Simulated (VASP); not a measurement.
Computed with PBE GGA, VASP's PBE PAW potentials (set 64) (plane waves; VASP 6.6.1).

The input files of a VASP run:

INCAR:
```
! general
SYSTEM  = Mo(211) slab
PREC    = Normal
ENCUT   = 400
LREAL   = .FALSE.
LASPH   = .TRUE.

! electronic loop
EDIFF   = 1E-5
NELM    = 100
NELMIN  = 4
ALGO    = Normal
LMAXMIX = 4

! smearing
ISMEAR  = 1
SIGMA   = 0.1

! functional
GGA     = PE

! ions
IBRION  = 2
NSW     = 50
ISIF    = 2
EDIFFG  = -0.03

! output
LWAVE   = .TRUE.
LCHARG  = .FALSE.

! other
LDIPOL  = .TRUE.
IDIPOL  = 3
DIPOL   = 0.5 0.5 0.5
```

File KPOINTS:
```
Automatic mesh
0
G
  10 6 1
0 0 0
```

POSCAR:
```
Mo(211) slab
1
    2.7401252014     0.0000000000    -0.0000000000
    0.0000000000     4.4746060322    -0.0000000000
    0.0000000000     0.0000000000    24.1087334102
Mo
7
Direct
  0.5000000000   0.5000000000   0.3392650000
  0.8333330000   0.0000000000   0.3928430000
  0.1666670000   0.5000000000   0.4464220000
  0.5000000000   0.0000000000   0.5000000000
  0.8333330000   0.5000000000   0.5535780000
  0.1666670000   0.0000000000   0.6071570000
  0.5000000000   0.5000000000   0.6607350000
```

POTCAR, in this order: Mo_sv (PBE.64 set). Program: vasp_std.

Output of the run:

File OSZICAR:
```
...
DAV:   9    -0.719754343274E+02    0.34759E-05   -0.18413E-04  3144   0.816E-02    0.189E-02
DAV:  10    -0.719754344852E+02   -0.15782E-06   -0.32573E-05  2714   0.348E-02
   2 F= -.71975434E+02 E0= -.71976222E+02  d E =-.348131E+00
       N       E                     dE             d eps       ncg     rms          rms(c)
DAV:   1    -0.718568654453E+02    0.11857E+00   -0.51679E+01  2784   0.461E+01    0.169E+00
DAV:   2    -0.720285305256E+02   -0.17167E+00   -0.17813E+00  2980   0.754E+00    0.734E-01
DAV:   3    -0.720322069323E+02   -0.36764E-02   -0.60936E-02  3894   0.114E+00    0.503E-01
DAV:   4    -0.720365119381E+02   -0.43050E-02   -0.45017E-02  3584   0.112E+00    0.505E-01
DAV:   5    -0.720327015719E+02    0.38104E-02   -0.30409E-02  3632   0.103E+00    0.156E-01
DAV:   6    -0.720323806322E+02    0.32094E-03   -0.64346E-03  3770   0.461E-01    0.100E-01
DAV:   7    -0.720321507057E+02    0.22993E-03   -0.93602E-04  3658   0.176E-01    0.396E-02
DAV:   8    -0.720321490705E+02    0.16352E-05   -0.15598E-04  3140   0.696E-02    0.240E-02
DAV:   9    -0.720321451646E+02    0.39059E-05   -0.51099E-05  2836   0.441E-02
   3 F= -.72032145E+02 E0= -.72032302E+02  d E =-.404842E+00
       N       E                     dE             d eps       ncg     rms          rms(c)
DAV:   1    -0.720178273947E+02    0.14322E-01   -0.12271E+01  2784   0.225E+01    0.567E-01
DAV:   2    -0.720563441996E+02   -0.38517E-01   -0.39739E-01  2996   0.363E+00    0.336E-01
DAV:   3    -0.720583845922E+02   -0.20404E-02   -0.36259E-02  3844   0.109E+00    0.347E-01
DAV:   4    -0.720559938262E+02    0.23908E-02   -0.16230E-02  3764   0.691E-01    0.150E-01
DAV:   5    -0.720559987480E+02   -0.49218E-05   -0.19454E-03  3560   0.282E-01    0.603E-02
DAV:   6    -0.720559868740E+02    0.11874E-04   -0.80609E-04  3700   0.171E-01    0.461E-02
DAV:   7    -0.720559616100E+02    0.25264E-04   -0.16060E-04  3140   0.829E-02    0.100E-02
DAV:   8    -0.720559610044E+02    0.60566E-06   -0.12102E-05  2034   0.227E-02
   4 F= -.72055961E+02 E0= -.72056009E+02  d E =-.238158E-01
       N       E                     dE             d eps       ncg     rms          rms(c)
DAV:   1    -0.719566179070E+02    0.99344E-01   -0.34711E+01  2784   0.378E+01    0.996E-01
DAV:   2    -0.720694863411E+02   -0.11287E+00   -0.11635E+00  3008   0.622E+00    0.575E-01
DAV:   3    -0.720757692133E+02   -0.62829E-02   -0.10778E-01  3852   0.194E+00    0.598E-01
DAV:   4    -0.720682274353E+02    0.75418E-02   -0.49431E-02  3740   0.120E+00    0.256E-01
DAV:   5    -0.720681472270E+02    0.80208E-04   -0.52517E-03  3526   0.463E-01    0.987E-02
DAV:   6    -0.720681487153E+02   -0.14883E-05   -0.19647E-03  3756   0.264E-01    0.781E-02
DAV:   7    -0.720680810413E+02    0.67674E-04   -0.48300E-04  3662   0.142E-01    0.216E-02
DAV:   8    -0.720680789048E+02    0.21365E-05   -0.80209E-05  3170   0.524E-02
   5 F= -.72068079E+02 E0= -.72068439E+02  d E =-.359337E-01
       N       E                     dE             d eps       ncg     rms          rms(c)
DAV:   1    -0.720658992117E+02    0.21818E-02   -0.88274E-01  2788   0.603E+00    0.152E-01
DAV:   2    -0.720685735212E+02   -0.26743E-02   -0.27716E-02  3004   0.958E-01    0.852E-02
DAV:   3    -0.720687203264E+02   -0.14681E-03   -0.21146E-03  3828   0.249E-01    0.844E-02
DAV:   4    -0.720685901950E+02    0.13013E-03   -0.11180E-03  3710   0.190E-01    0.441E-02
DAV:   5    -0.720685818200E+02    0.83750E-05   -0.15648E-04  3530   0.764E-02    0.200E-02
DAV:   6    -0.720685801789E+02    0.16411E-05   -0.42022E-05  2704   0.403E-02
   6 F= -.72068580E+02 E0= -.72068845E+02  d E =-.364350E-01
       N       E                     dE             d eps       ncg     rms          rms(c)
DAV:   1    -0.720551627388E+02    0.13419E-01   -0.76876E+00  2784   0.176E+01    0.485E-01
DAV:   2    -0.720779953048E+02   -0.22833E-01   -0.23175E-01  2872   0.287E+00    0.319E-01
DAV:   3    -0.720789959577E+02   -0.10007E-02   -0.26836E-02  3812   0.102E+00    0.291E-01
DAV:   4    -0.720771849709E+02    0.18110E-02   -0.13151E-02  3772   0.629E-01    0.137E-01
DAV:   5    -0.720771443033E+02    0.40668E-04   -0.15833E-03  3646   0.253E-01    0.606E-02
DAV:   6    -0.720771173615E+02    0.26942E-04   -0.42868E-04  3608   0.127E-01    0.256E-02
DAV:   7    -0.720771130192E+02    0.43424E-05   -0.47015E-05  2740   0.467E-02
   7 F= -.72077113E+02 E0= -.72077305E+02  d E =-.853284E-02
       N       E                     dE             d eps       ncg     rms          rms(c)
DAV:   1    -0.720541864776E+02    0.22931E-01   -0.88053E+00  2784   0.188E+01    0.526E-01
DAV:   2    -0.720804061275E+02   -0.26220E-01   -0.26618E-01  2888   0.308E+00    0.346E-01
DAV:   3    -0.720815971751E+02   -0.11910E-02   -0.31920E-02  3816   0.112E+00    0.318E-01
DAV:   4    -0.720794359353E+02    0.21612E-02   -0.15642E-02  3758   0.684E-01    0.149E-01
DAV:   5    -0.720793999602E+02    0.35975E-04   -0.19139E-03  3602   0.273E-01    0.703E-02
DAV:   6    -0.720793575685E+02    0.42392E-04   -0.53659E-04  3586   0.144E-01    0.276E-02
DAV:   7    -0.720793543849E+02    0.31836E-05   -0.62291E-05  2822   0.517E-02
   8 F= -.72079354E+02 E0= -.72079493E+02  d E =-.107742E-01
       N       E                     dE             d eps       ncg     rms          rms(c)
DAV:   1    -0.720786013073E+02    0.75626E-03   -0.32009E-01  2788   0.359E+00    0.100E-01
DAV:   2    -0.720795350311E+02   -0.93372E-03   -0.95514E-03  2876   0.582E-01    0.674E-02
DAV:   3    -0.720795681995E+02   -0.33168E-04   -0.10472E-03  3832   0.195E-01    0.592E-02
DAV:   4    -0.720795061931E+02    0.62006E-04   -0.56091E-04  3188   0.133E-01    0.305E-02
DAV:   5    -0.720795056031E+02    0.59001E-06   -0.12706E-04  3094   0.705E-02    0.202E-02
DAV:   6    -0.720794995855E+02    0.60176E-05   -0.52703E-05  2832   0.445E-02
   9 F= -.72079500E+02 E0= -.72079645E+02  d E =-.109194E-01
       N       E                     dE             d eps       ncg     rms          rms(c)
DAV:   1    -0.720757375029E+02    0.37681E-02   -0.17088E+00  2784   0.833E+00    0.185E-01
DAV:   2    -0.720809076273E+02   -0.51701E-02   -0.53658E-02  2912   0.130E+00    0.106E-01
DAV:   3    -0.720811134819E+02   -0.20585E-03   -0.31320E-03  3878   0.280E-01    0.927E-02
DAV:   4    -0.720810078207E+02    0.10566E-03   -0.14889E-03  3708   0.214E-01    0.609E-02
DAV:   5    -0.720809842206E+02    0.23600E-04   -0.25873E-04  3650   0.103E-01    0.212E-02
DAV:   6    -0.720809868774E+02   -0.26568E-05   -0.76714E-05  2978   0.509E-02
  10 F= -.72080987E+02 E0= -.72081084E+02  d E =-.148729E-02
       N       E                     dE             d eps       ncg     rms          rms(c)
DAV:   1    -0.720807655927E+02    0.21863E-03   -0.92979E-02  2788   0.194E+00    0.425E-02
DAV:   2    -0.720810481242E+02   -0.28253E-03   -0.29159E-03  3000   0.306E-01    0.264E-02
DAV:   3    -0.720810601973E+02   -0.12073E-04   -0.20450E-04  3726   0.763E-02    0.244E-02
DAV:   4    -0.720810508007E+02    0.93966E-05   -0.82978E-05  2832   0.516E-02
  11 F= -.72081051E+02 E0= -.72081139E+02  d E =-.155122E-02
       N       E                     dE             d eps       ncg     rms          rms(c)
DAV:   1    -0.720804304789E+02    0.62972E-03   -0.29499E-01  2784   0.346E+00    0.916E-02
DAV:   2    -0.720813117248E+02   -0.88125E-03   -0.92920E-03  2958   0.542E-01    0.499E-02
DAV:   3    -0.720813425866E+02   -0.30862E-04   -0.45011E-04  3772   0.114E-01    0.389E-02
DAV:   4    -0.720813403658E+02    0.22208E-05   -0.36935E-04  3082   0.112E-01    0.356E-02
DAV:   5    -0.720813261481E+02    0.14218E-04   -0.11644E-04  3010   0.609E-02    0.143E-02
DAV:   6    -0.720813240919E+02    0.20562E-05   -0.34059E-05  2664   0.358E-02
  12 F= -.72081324E+02 E0= -.72081437E+02  d E =-.273291E-03
```

### OUTCAR
```
------------------------ aborting loop because EDIFF is reached ----------------------------------------
  FORCE on cell =-STRESS in cart. coord.  units (eV):
  Direction    XX          YY          ZZ          XY          YZ          ZX
  --------------------------------------------------------------------------------------
  Total       -4.8987543     -3.8665370     -0.6171623      0.0000000      0.0000000      0.2738280
  in kB      -26.5519632    -20.9571945     -3.3451100      0.0000000      0.0000000      1.4841877
  external PRESSURE =     -16.9514226 kB  Pullay stress =       0.0000000 kB
  volume of cell :      295.60
      direct lattice vectors                 reciprocal lattice vectors
     2.740125201  0.000000000  0.000000000     0.364946828  0.000000000  0.000000000
     0.000000000  4.474606032  0.000000000     0.000000000  0.223483362  0.000000000
     0.000000000  0.000000000 24.108733410     0.000000000  0.000000000  0.041478745
 POSITION                                       TOTAL-FORCE (eV/Angst)
 -----------------------------------------------------------------------------------
      1.31748      2.23730      8.37367        -0.020824      0.000000     -0.016860
      2.27853      4.47461      9.45822        -0.016474      0.000000      0.004383
      0.49787      2.23730     10.73599        -0.003449      0.000000      0.009951
      1.37006      0.00000     12.05437         0.000000      0.000000      0.000000
      2.24226      2.23730     13.37274         0.003449     -0.000000     -0.009951
      0.46159      0.00000     14.65051         0.016474     -0.000000     -0.004383
      1.42265      2.23730     15.73506         0.020824      0.000000      0.016860
 -----------------------------------------------------------------------------------
    total drift:                                0.000000      0.000000     -0.000000
  FREE ENERGIE OF THE ION-ELECTRON SYSTEM (eV)
  ---------------------------------------------------
  free  energy   TOTEN  =       -72.0813240919 eV

  energy  without entropy=      -72.0816617454  energy(sigma->0) =      -72.08143664

 reached required accuracy - stopping structural energy minimisation
```
(Selected blocks of OUTCAR.)

File CONTCAR:
```
Mo(211) slab
   1.00000000000000
     2.7401252014000002    0.0000000000000000    0.0000000000000000
     0.0000000000000000    4.4746060321999996    0.0000000000000000
     0.0000000000000000    0.0000000000000000   24.1087334101999993
  Mo
     7
Direct
     0.4808095152400786    0.5000000000000000    0.3473292664492801
     0.8315438698378248    1.0000000000000000    0.3923150339069695
     0.1816947567652953    0.5000000000000000    0.4453155806947398
     0.5000000000000000    0.0000000000000000    0.5000000000000000
     0.8183052432347045    0.5000000000000000    0.5546844193052601
     0.1684561301621753    0.0000000000000000    0.6076849660930307
     0.5191904847599212    0.5000000000000000    0.6526707335507199
```

OUTCAR:
```
 val. band max:        2.2246337893   @ k =   0.3000   0.0000   0.0000

 cond. band min:       2.2596973473   @ k =   0.5000   0.3333   0.0000


 Fermi energy:         2.2415654050

 k-point     1 :       0.0000    0.0000    0.0000
  band No.  band energies     occupation
      1     -59.0862      2.00000
      2     -59.0046      2.00000
      3     -58.8474      2.00000
      4     -58.7889      2.00000
      5     -58.7800      2.00000
      6     -58.6161      2.00000
      7     -58.6136      2.00000
      8     -33.6859      2.00000
      9     -33.6334      2.00000
     10     -33.5005      2.00000
     11     -33.4252      2.00000
     12     -33.2531      2.00000
     13     -33.1727      2.00000
     14     -32.9171      2.00000
     15     -32.8783      2.00000
     16     -32.7985      2.00000
     17     -32.6628      2.00000
     18     -32.5623      2.00000
     19     -32.5371      2.00000
     20     -32.5092      2.00000
     21     -32.4881      2.00000
     22     -32.4095      2.00000
     23     -32.3710      2.00000
     24     -32.3155      2.00000
     25     -32.2950      2.00000
     26     -32.2833      2.00000
     27     -32.2004      2.00000
     28     -32.1847      2.00000
     29      -4.5213      2.00000
     30      -3.2881      2.00000
     31      -2.6653      2.00000
     32      -2.0624      2.00000
     33      -1.9104      2.00000
     34      -1.7196      2.00000
     35      -1.4565      2.00000
     36      -1.0407      2.00000
     37      -0.6983      2.00000
     38      -0.3331      2.00000
     39      -0.3080      2.00000
     40      -0.0740      2.00000
     41       0.0375      2.00000
     42       0.5111      2.00000
     43       0.5483      2.00000
     44       0.6829      2.00000
     45       0.7369      2.00000
     46       0.8235      2.00000
     47       1.0093      2.00000
     48       1.1438      2.00000
     49       1.5129      2.00000
     50       1.5390      2.00000
     51       2.5606     -0.00006
...
```

The cell is a thin slab with vacuum, built from Mo (bcc): (211) face.
